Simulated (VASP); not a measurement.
VASP runs on SiW (space group P6/mmm) share one base input (PBE GGA, plane waves, VASP's PBE PAW potentials (set 64)) and change the settings named in each case.

### KPOINTS
```
Automatic mesh
0
Gamma
5 5 5
0 0 0
```

INCAR:
```
! general
SYSTEM  = SiW
PREC    = Accurate
ENCUT   = 300
LREAL   = .False.
LASPH   = .True.   ! aspherical one-centre terms

! electronic loop
EDIFF   = 1E-6
NELM    = 100   ! most electronic steps
ALGO    = Normal   ! blocked Davidson
LMAXMIX = 6   ! l cut-off of mixed one-centre charges

! smearing
ISMEAR  = 0
SIGMA   = 0.1   ! width (eV)

! functional
GGA     = PE

! ions
ISIF    = 2   ! forces and stress, cell fixed

! output
LWAVE   = .False.
LCHARG  = .False.
```

**POSCAR**
```
SiW
5.4935610
  1.0000000000   0.0000000000   0.0000000000
 -0.4999999090   0.8660251520   0.0000000000
  0.0000000000   0.0000000000   0.8069141309
W Si
3 3
Cartesian
  0.5000000000   0.0000000000   0.0000000000
  0.2500000455   0.4330125760   0.0000000000
 -0.2499999545   0.4330125760   0.0000000000
  0.0000000000   0.0000000000   0.0000000000
 -0.0000004393   0.5773503900   0.4034570655
  0.5000005303   0.2886747620   0.4034570655
```

POTCAR, in this order: W_sv Si (PBE.64 set). Program: vasp_std.

| change | E(σ→0) (eV/atom) | pressure (GPa) | −TS (eV) |
|---|---|---|---|
| base run | -8.9352 | -14.85 | -0.0128 |
| GGA removed, POTCAR W_sv Si (LDA.64 set) | -9.7309 | -21.07 | -0.0134 |
| GGA_COMPAT = .FALSE., LNONCOLLINEAR = .TRUE., LSORBIT = .TRUE., MAGMOM = 0.0 0.0 0.0 0.0 0.0 0.0 0.0 0.0 0.0 0.0 0.0 0.0 0.0 0.0 0.0 0.0 0.0 0.0, program vasp_ncl | -9.3472 | [?] | [?] |
| KPOINTS 4×4×4 Γ-centred mesh | -8.9474 | [?] | [?] |

Q: What belongs in the gaps?

A: 
- GGA_COMPAT = .FALSE., LNONCOLLINEAR = .TRUE., LSORBIT = .TRUE., MAGMOM = 0.0 0.0 0.0 0.0 0.0 0.0 0.0 0.0 0.0 0.0 0.0 0.0 0.0 0.0 0.0 0.0 0.0 0.0, program vasp_ncl, pressure (GPa): -14.48
- GGA_COMPAT = .FALSE., LNONCOLLINEAR = .TRUE., LSORBIT = .TRUE., MAGMOM = 0.0 0.0 0.0 0.0 0.0 0.0 0.0 0.0 0.0 0.0 0.0 0.0 0.0 0.0 0.0 0.0 0.0 0.0, program vasp_ncl, −TS (eV): -0.0193
- KPOINTS 4×4×4 Γ-centred mesh, pressure (GPa): -14.94
- KPOINTS 4×4×4 Γ-centred mesh, −TS (eV): -0.0083

Energies of different potentials or functionals have different zeros.  Unless said otherwise, spin-orbit coupling is left out, though it shifts the bands of the heavy elements here. At 300 eV the pressure can carry a Pulay error. −TS is given per cell and isn't converged with the k-mesh: going from 5×5×5 to 4×4×4 moves it by an amount comparable to the shift from spin-orbit coupling, so that shift isn't reliable here.

Left out are runs that ran out of time, are held back, or changed the cell or the kind of run, fixed moments of cells without a moment, rows past the twelfth, gaps on odd meshes, pressures of charged cells and columns that move by less than the noise.

The structure was generated: SiW was put into an ordered model structure, which need not be its known phase. The cell was not relaxed at this level, its lattice was scaled by up to 2.5 %.
